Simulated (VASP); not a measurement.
Data:

```
CELL_PARAMETERS angstrom
      0.00000     2.31628     2.31628
      2.31628     0.00000     2.31628
      2.31628     2.31628     0.00000
ATOMIC_POSITIONS crystal
  Zr 0.00000 0.00000 0.00000
  N  0.50000 0.50000 0.50000
```

Level of theory: r2SCAN meta-GGA, VASP's PBE PAW potentials (set 64) (plane waves; VASP 6.6.1). Settings: 520 eV cut-off, 14×14×14 Γ-centred mesh, first-order Methfessel-Paxton smearing of 0.10 eV, potentials Zr_sv N.

### Question
Predict the energy per atom (σ→0), pressure, band gap (on the k-mesh) with the smallest direct gap where there is one.

### Answer

| Property | Value |
|---|---|
| band gap (on the k-mesh) | none (metal, semimetal or under 0.01 eV) |
| energy per atom (σ→0) | -1728.0 kJ/mol of atoms |
| pressure | -7.21 GPa |

The absolute energy has meaning only against runs of the same code, potentials and settings.

The compound is ZrN in the rock salt structure. This cell is one point of a volume scan, at 1.03 of the reference volume. The electron count is odd and the run is not spin-polarised, which forces a metal.
